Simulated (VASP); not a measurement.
# NiMoIrPdW (P3m1) in VASP: settings compared, part 2 of 2

VASP 6.6.1. The steps go on from the part before.

## 4. Single point, PBEsol, collinear spin, ferromagnetic start

This run uses another cell than the first one, of 15.57 Å³/atom.

File INCAR:

```
SYSTEM = NiMoIrPdW
PREC = Accurate
ENCUT = 520
EDIFF = 1E-6
ISMEAR = -1
SIGMA = 0.05
LREAL = .False.
LASPH = .True.
NELM = 150
ALGO = Fast
ISIF = 2
LWAVE = .False.
LCHARG = .False.
ISPIN = 2
MAGMOM = 1 1 0 0.6 0
LORBIT = 11
LMAXMIX = 4
GGA = PS
NBANDS = 40
```

File KPOINTS:

```
Automatic mesh
0
Gamma
  5 5 4
  0 0 0
```

File POSCAR:

```
NiMoIrPdW
1.0
    4.0957623192      0.0000000000      0.0000000000
   -2.0478811596      3.5470342163      0.0000000000
    0.0000000000      0.0000000000      5.3573777007
Ni Mo Pd Ir W
1 1 1 1 1
Direct
    0.0000000000      0.0000000000      0.0204579307
    0.6666666667      0.3333333333      0.4617896561
    0.3333333333      0.6666666667      0.7460725443
    0.3333333333      0.6666666667      0.2568287353
    0.6666666667      0.3333333333      0.9992911336
```

Started as:

```
> cat potpaw_PBE.64/Ni/POTCAR potpaw_PBE.64/Mo_sv/POTCAR potpaw_PBE.64/Pd/POTCAR potpaw_PBE.64/Ir/POTCAR potpaw_PBE.64/W_sv/POTCAR > POTCAR
> mpirun -np 1 vasp_std > vasp.out
```

It took 2.5 min on 1 thread of Intel Xeon Platinum 8375C at 2.90GHz (Ice Lake), shared host; peak memory 0.28 GiB.

Results (log left out):

```
Free energy                                           : -46.5118 eV
Pressure                                              : 0.5 GPa
Largest force                                         : 0.052 eV/Å
Net moment                                            : 0.00 μB per cell
Valence electrons inside the program's atomic spheres : Ni 9.52; Mo 12.43; Pd 9.65; Ir 8.50; W 12.16
```

Forces in eV/Å, atoms in the order of the input:
```
Ni   0.000  0.000 -0.001
Mo   0.000  0.000  0.052
Pd   0.000  0.000 -0.008
Ir   0.000  0.000  0.004
W    0.000  0.000 -0.047
```

Levels at points of the mesh, in eV from the Fermi level:
Spin up:
| k point | band 24 | band 25 | band 26 | band 27 | band 28 | band 29 | band 30 | band 31 | band 32 | band 33 |
| --- | --- | --- | --- | --- | --- | --- | --- | --- | --- | --- |
| (0.00, 0.00, 0.00) | -1.69 | -1.69 | -1.46 | -1.46 | -0.77 | 0.89 | 0.89 | 2.15 | 2.15 | 2.54 |
| (0.00, 0.00, 0.50) | -1.41 | -1.41 | -0.48 | -0.48 | -0.30 | 0.48 | 0.74 | 0.74 | 1.64 | 1.64 |
Spin down:
```csv
k point,band 25,band 26,band 27,band 28,band 29,band 30,band 31,band 32
"(0.00, 0.00, 0.00)",-1.69,-1.46,-1.46,-0.77,0.89,0.89,2.15,2.15
"(0.00, 0.00, 0.50)",-1.41,-0.48,-0.48,-0.30,0.48,0.74,0.74,1.64
```

Caveat: the moments typed at the start vanished in this run; the PAW data sets were made with another functional, which shifts forces and pressure a little; spin-orbit coupling is left out, which moves the levels of the heavy elements.

## 5. Relaxation of cell and atoms, PBE+D4, collinear spin, ferromagnetic start

File INCAR:

```
SYSTEM = NiMoIrPdW
  PREC = Accurate
  ENCUT = 600
  EDIFF = 1E-6
  ISMEAR = -1
  SIGMA = 0.05
  LREAL = .FALSE.
  LASPH = .TRUE.
  NELM = 150
  ALGO = Fast
  ISIF = 3
  LWAVE = .FALSE.
  LCHARG = .FALSE.
  ISPIN = 2
  MAGMOM = 1 1 0 0.6 0
  LORBIT = 11
  LMAXMIX = 4
  GGA = PE
  IVDW = 13
  IBRION = 2
  NSW = 80
  EDIFFG = -0.02
```

File KPOINTS:

```
Automatic mesh
0
G
  4 4 3
  0 0 0
```

File POSCAR:

```
NiMoIrPdW
1.0
    4.1467000000      0.0000000000      0.0000000000
   -2.0733500000      3.5911500000      0.0000000000
    0.0000000000      0.0000000000      5.4162900000
Ni Mo Pd Ir W
1 1 1 1 1
Direct
    0.0000000000      0.0000000000      0.0222100000
    0.6666700000      0.3333300000      0.4599600000
    0.3333300000      0.6666700000      0.7460100000
    0.3333300000      0.6666700000      0.2564100000
    0.6666700000      0.3333300000      0.9998500000
```

Potentials or basis: VASP PAW PBE potentials, release 64 (Ni, Mo_sv, Pd, Ir, W_sv).

Started as:

```
> cat potpaw_PBE.64/Ni/POTCAR potpaw_PBE.64/Mo_sv/POTCAR potpaw_PBE.64/Pd/POTCAR potpaw_PBE.64/Ir/POTCAR potpaw_PBE.64/W_sv/POTCAR > POTCAR
> mpirun -np 1 vasp_std > vasp.out
```

OUTCAR:

```text
SYSTEM = NiMoIrPdW
   PREC = Accurate
   ENCUT = 600
   EDIFF = 1E-6
   ISMEAR = -1
   LREAL = .FALSE.
   LASPH = .TRUE.
   NELM = 150
   ISIF = 3
   ISPIN = 2
   LORBIT = 11
   GGA = PE
   IVDW = 13
   IBRION = 2
   NSW = 80
   EDIFFG = -0.02

 ion  position               nearest neighbor table
   1  0.000  0.000  0.022-   5 2.40   5 2.40   5 2.40   4 2.71   4 2.71   4 2.71   3 2.82   3 2.82
                             3 2.82
   2  0.667  0.333  0.460-   5 2.49   4 2.64   4 2.64   4 2.64   3 2.85   3 2.85   3 2.85   5 2.92

   3  0.333  0.667  0.746-   4 2.65   5 2.76   5 2.76   5 2.76   4 2.76   1 2.82   1 2.82   1 2.82
                             2 2.85   2 2.85   2 2.85
   4  0.333  0.667  0.256-   2 2.64   2 2.64   2 2.64   3 2.65   1 2.71   1 2.71   1 2.71   3 2.76
                             5 2.77   5 2.77   5 2.77
   5  0.667  0.333  1.000-   1 2.40   1 2.40   1 2.40   2 2.49   3 2.76   3 2.76   3 2.76   4 2.77
                             4 2.77   4 2.77   2 2.92

  LATTYP: Found a hexagonal cell.
 ALAT       =     4.1467000000
[... 1736 lines left out ...]

 val. band max:        9.6133148527   @ k =   0.5000  -0.0000   0.0000
 cond. band min:       9.7001227062   @ k =   0.2500   0.5000   0.3333
 fundamental gap:      0.0868078534
 Fermi energy:         9.6501059831

 spin component 1

 k-point     1 :       0.0000    0.0000    0.0000
  band No.  band energies     occupation
      1     -64.6008      1.00000
      2     -51.4921      1.00000
      3     -28.9600      1.00000
      4     -28.8529      1.00000
      5     -28.8529      1.00000
      6     -25.6072      1.00000
[... 1320 lines left out ...]
  FREE ENERGIE OF THE ION-ELECTRON SYSTEM (eV)
  ---------------------------------------------------
  free  energy   TOTEN  =       -45.6913784525 eV

  energy  without entropy=      -45.6592589392  energy(sigma->0) =      -45.67531870

 reached required accuracy - stopping structural energy minimisation

 total charge

# of ion       s       p       d       tot
------------------------------------------
    1        0.542   0.543   8.393   9.479
    2        2.353   6.135   3.891  12.380
    3        0.612   0.689   8.428   9.728
    4        0.752   0.696   6.982   8.430
    5        2.443   6.325   3.360  12.128
--------------------------------------------------
tot          6.702  14.388  31.054  52.144

 magnetization (x)

# of ion       s       p       d       tot
------------------------------------------
    1        0.000   0.000   0.000   0.000
    2        0.000   0.000  -0.000  -0.000
    3        0.000   0.000   0.000   0.000
    4        0.000   0.000  -0.000  -0.000
    5       -0.000   0.000  -0.000  -0.000
--------------------------------------------------
tot          0.000   0.000  -0.000  -0.000
```

OSZICAR:

```text
N       E                     dE             d eps       ncg     rms          rms(c)
DAV:   1     0.710633263662E+03    0.71063E+03   -0.32164E+04  2452   0.200E+03
DAV:   2     0.925393377482E+01   -0.70138E+03   -0.68608E+03  2383   0.563E+02
[... 316 lines left out ...]
RMM:   4    -0.426322668781E+02    0.91144E-04   -0.58369E-04  2534   0.184E-01    0.417E-02
RMM:   5    -0.426322651944E+02    0.16837E-05   -0.21897E-04  2876   0.863E-02    0.455E-02
RMM:   6    -0.426322641842E+02    0.10102E-05   -0.38518E-05  2942   0.334E-02    0.370E-02
RMM:   7    -0.426322625591E+02    0.16250E-05   -0.33094E-05  2396   0.410E-02    0.126E-02
RMM:   8    -0.426322599897E+02    0.25695E-05   -0.64804E-06  2256   0.195E-02    0.132E-02
RMM:   9    -0.426322591061E+02    0.88353E-06   -0.48563E-06  2036   0.146E-02
  30 F= -.45691378E+02 E0= -.45675319E+02  d E =-.782261E-04  mag=     0.0000
```

CONTCAR:

```text
NiMoIrPdW
   1.00000000000000
     4.1202332365593453    0.0000006484639923    0.0000040259266084
    -2.0601160566930683    3.5682293871446555   -0.0000040259291828
     0.0000048499960682   -0.0000028001481910    5.3077806113934773
  Ni              Mo              Pd              Ir              W
     1     1     1     1     1
Direct
     0.0000007289485018    0.9999992710514879    0.9941728772703473
     0.6666656043836779    0.3333343956162771    0.4835811037063517
     0.3333337914803040    0.6666662085197412    0.7473763340362106
     0.3333328739180290    0.6666671260820476    0.2565265711054832
     0.6666670012694873    0.3333329987304461    0.0027831138816140

  0.00000000E+00  0.00000000E+00  0.00000000E+00
  0.00000000E+00  0.00000000E+00  0.00000000E+00
  0.00000000E+00  0.00000000E+00  0.00000000E+00
  0.00000000E+00  0.00000000E+00  0.00000000E+00
  0.00000000E+00  0.00000000E+00  0.00000000E+00
```

It took 27 min on 1 thread of Intel Xeon 6975P-C (Granite Rapids), shared host; peak memory 0.41 GiB.

Results:

* Free energy: -45.6914 eV
* Relaxed volume: 15.61 Å³/atom
* Relaxed cell: a = 4.120 Å, b = 4.120 Å, c = 5.308 Å, α = 90.00°, β = 90.00°, γ = 120.00°
* Space group after relaxing (to 0.1 Å): P3m1 (No. 156)
* Energy gained by relaxing: 11.8 meV/atom
* Ionic steps: 30
* Pressure after relaxing: -0.2 GPa
* Largest force after relaxing: 0.011 eV/Å
* Net moment: 0.00 μB per cell
* Valence electrons inside the program's atomic spheres: Ni 9.48; Mo 12.38; Pd 9.73; Ir 8.43; W 12.13
* Dispersion energy per atom: -0.612 eV

Forces in eV/Å, atoms in the order of the input:
```
Ni   0.000  0.000  0.007
Mo   0.000  0.000 -0.011
Pd   0.000  0.000 -0.005
Ir   0.000  0.000 -0.001
W    0.000  0.000  0.010
```

Step by step:
```
step  energy change (eV)  largest force (eV/Å)  pressure (GPa)  volume (Å³)
   1              0.0000                0.3356           -5.24        80.66
   2              0.1247                1.0984           14.22        74.65
   3             -0.0367                0.5451            0.44        78.66
   4             -0.0522                0.1008            0.19        78.40
   5             -0.0526                0.0567            0.11        78.36
   6             -0.0526                0.0590            0.13        78.35
   7             -0.0528                0.0542           -0.25        78.48
   8             -0.0528                0.0554           -0.25        78.47
   9             -0.0529                0.0519           -0.22        78.46
  10             -0.0532                0.0456           -0.09        78.42
  11             -0.0533                0.0969            0.17        78.35
  12             -0.0534                0.0759            0.10        78.37
  13             -0.0535                0.0744            0.07        78.38
  14             -0.0539                0.0764            0.01        78.38
  15             -0.0545                0.0821           -0.13        78.39
  16             -0.0553                0.0989           -0.41        78.41
  17             -0.0553                0.1476           -0.93        78.45
  18             -0.0556                0.1182           -0.67        78.43
  19             -0.0557                0.1178           -0.64        78.41
  20             -0.0562                0.1136           -0.52        78.35
  21             -0.0570                0.1056           -0.26        78.23
  22             -0.0578                0.0929            0.22        78.00
  23             -0.0579                0.0938            0.23        77.96
  24             -0.0581                0.0825            0.23        77.98
  25             -0.0584                0.0656           -0.09        78.03
  26             -0.0586                0.0561           -0.07        78.01
  27             -0.0587                0.0317            0.06        77.96
  28             -0.0588                0.0333            0.07        77.94
  29             -0.0588                0.0254            0.04        77.97
  30             -0.0588                0.0114           -0.18        78.03
```

Final structure:
```
Ni Mo Pd Ir W
1.0
     4.12023    0.00000    0.00000
    -2.06012    3.56823    0.00000
     0.00000    0.00000    5.30778
Ni Mo Pd Ir W
1 1 1 1 1
Direct
  0.00000 0.00000 0.99417
  0.66667 0.33333 0.48358
  0.33333 0.66667 0.74738
  0.33333 0.66667 0.25653
  0.66667 0.33333 0.00278
```

Caveat: the k points lie up to 0.44 Å⁻¹ apart in the final cell; the moments typed at the start vanished in this run; spin-orbit coupling is left out, which moves the levels of the heavy elements.

## 6. Single point, r2SCAN+rVV10, collinear spin, ferromagnetic start

This run uses another cell than the first one, of 15.66 Å³/atom.

File POSCAR:

```
NiMoIrPdW
1.0
    4.1006268658      0.0000000000      0.0000000000
   -2.0503134329      3.5512470373      0.0000000000
    0.0000000000      0.0000000000      5.3758521417
Ni Mo Pd Ir W
1 1 1 1 1
Direct
    0.0000000000      0.0000000000      0.0217440516
    0.6666666667      0.3333333333      0.4592952203
    0.3333333333      0.6666666667      0.7462292709
    0.3333333333      0.6666666667      0.2575103212
    0.6666666667      0.3333333333      0.9996611360
```

File INCAR.step1:

```
SYSTEM = NiMoIrPdW
ALGO     = Normal         ! electronic algorithm
EDIFF    = 1E-4           ! SCF threshold, eV
ENCUT    = 520            ! plane-wave cutoff, eV
GGA      = PE             ! functional
ISMEAR   = -1             ! smearing method
ISPIN    = 2              ! spin polarisation
LASPH    = .TRUE.         ! aspherical terms in the spheres
LCHARG   = .FALSE.        ! write CHGCAR
LMAXMIX  = 4              ! l up to which the mixer works
LREAL    = .FALSE.        ! projectors in reciprocal space
LWAVE    = .TRUE.         ! write WAVECAR
MAGMOM   = 1 1 0 0.6 0    ! initial moments
NBANDS   = 40             ! bands
NELM     = 150            ! most SCF steps
PREC     = Accurate       ! precision mode
SIGMA    = 0.05           ! smearing width, eV
```

File INCAR.step2:

```
SYSTEM = NiMoIrPdW
ALGO     = Normal         ! electronic algorithm
BPARAM   = 11.95        
CPARAM   = 0.0093       
EDIFF    = 1E-6           ! SCF threshold, eV
ENCUT    = 520            ! plane-wave cutoff, eV
ISIF     = 2              ! what is computed and relaxed
ISMEAR   = -1             ! smearing method
ISPIN    = 2              ! spin polarisation
ISTART   = 1            
IVDW_NL  = 2            
LASPH    = .TRUE.         ! aspherical terms in the spheres
LCHARG   = .FALSE.        ! write CHGCAR
LMAXMIX  = 4              ! l up to which the mixer works
LMIXTAU  = .TRUE.       
LORBIT   = 11             ! projections on sites
LREAL    = .FALSE.        ! projectors in reciprocal space
LUSE_VDW = .TRUE.       
LWAVE    = .FALSE.        ! write WAVECAR
MAGMOM   = 1 1 0 0.6 0    ! initial moments
METAGGA  = R2SCAN         ! meta-GGA
NBANDS   = 40             ! bands
NELM     = 150            ! most SCF steps
PREC     = Accurate       ! precision mode
SIGMA    = 0.05           ! smearing width, eV
```

File KPOINTS:

```
k-points
0
G
  5 5 4
  0 0 0
```

Potentials or basis: VASP PAW PBE potentials, release 64 (Ni, Mo_sv, Pd, Ir, W_sv).

Started as:

```
> cat potpaw_PBE.64/Ni/POTCAR potpaw_PBE.64/Mo_sv/POTCAR potpaw_PBE.64/Pd/POTCAR potpaw_PBE.64/Ir/POTCAR potpaw_PBE.64/W_sv/POTCAR > POTCAR
> cp INCAR.step1 INCAR
> mpirun -np 1 vasp_std > vasp.out
> cp INCAR.step2 INCAR
> mpirun -np 1 vasp_std > vasp.out
```

Run time: 5.1 min. Hardware: 1 thread of Intel Xeon Platinum 8488C (Sapphire Rapids), shared host; peak memory 0.44 GiB.

The run converged. Its results:

| Property | Result |
| --- | --- |
| Free energy | -162.5634 eV |
| Pressure | 1.7 GPa |
| Largest force | 0.121 eV/Å |
| Net moment | 0.00 μB per cell |
| Valence electrons inside the program's atomic spheres | Ni 9.56; Mo 12.39; Pd 9.68; Ir 8.52; W 12.12 |

Forces in eV/Å, atoms in the order of the input:
```
Ni   0.000  0.000 -0.018
Mo   0.000  0.000  0.121
Pd   0.000  0.000 -0.026
Ir   0.000  0.000  0.025
W    0.000  0.000 -0.102
```

Levels at points of the mesh, in eV from the Fermi level:
Spin up:
| k point | band 25 | band 26 | band 27 | band 28 | band 29 | band 30 | band 31 | band 32 |
| --- | --- | --- | --- | --- | --- | --- | --- | --- |
| (0.00, 0.00, 0.00) | -1.73 | -1.47 | -1.47 | -0.78 | 1.00 | 1.00 | 2.30 | 2.30 |
| (0.00, 0.00, 0.50) | -1.42 | -0.51 | -0.51 | -0.42 | 0.51 | 0.91 | 0.91 | 1.75 |
Spin down:
```tsv
k point	band 24	band 25	band 26	band 27	band 28	band 29	band 30	band 31	band 32	band 33
(0.00, 0.00, 0.00)	-1.73	-1.73	-1.47	-1.47	-0.78	1.00	1.00	2.30	2.30	2.65
(0.00, 0.00, 0.50)	-1.42	-1.42	-0.51	-0.51	-0.42	0.51	0.91	0.91	1.75	1.75
```

Caveat: the moments typed at the start vanished in this run; the PAW data sets were made with another functional, which shifts forces and pressure a little; spin-orbit coupling is left out, which moves the levels of the heavy elements.

## 7. Summary

```csv
task,level,cell,k mesh,cutoff (eV),gap on the mesh (eV),pressure (GPa),moment (μB),largest force (eV/Å)
single point,PBE,"a = 4.147, b = 4.147, c = 5.416 Å, angles 90.0, 90.0, 120.0°, 5 atoms, atomic positions A",5 × 5 × 3,520,none,-0.3,0.00,0.38
single point,PBEsol,"a = 4.096, b = 4.096, c = 5.357 Å, angles 90.0, 90.0, 120.0°, 5 atoms, atomic positions B",5 × 5 × 4,520,none,0.5,0.00,0.05
relaxation of cell and atoms,PBE+D4,"relaxed from a = 4.147, b = 4.147, c = 5.416 Å, angles 90.0, 90.0, 120.0°, 5 atoms, atomic positions A",4 × 4 × 3,600,none,-0.2,0.00,0.01
single point,r2SCAN+rVV10,"a = 4.101, b = 4.101, c = 5.376 Å, angles 90.0, 90.0, 120.0°, 5 atoms, atomic positions C",5 × 5 × 4,520,none,1.7,0.00,0.12
```

Alike in all rows: potentials or basis VASP PAW PBE potentials, release 64 (Ni, Mo_sv, Pd, Ir, W_sv); spin collinear, ferromagnetic start; smearing fermi-dirac 0.05 eV.

Caveats: some runs use coarse meshes; the moments typed at the start vanished in this run; spin-orbit coupling is left out, which moves the levels of the heavy elements; the PAW data sets were made with another functional, which shifts forces and pressure a little (at least some runs).

Total energies depend on the potentials used, so only differences within one code and one set of settings carry meaning.

The gap in the log of VASP goes by the Fermi energy; the results here count the filled bands.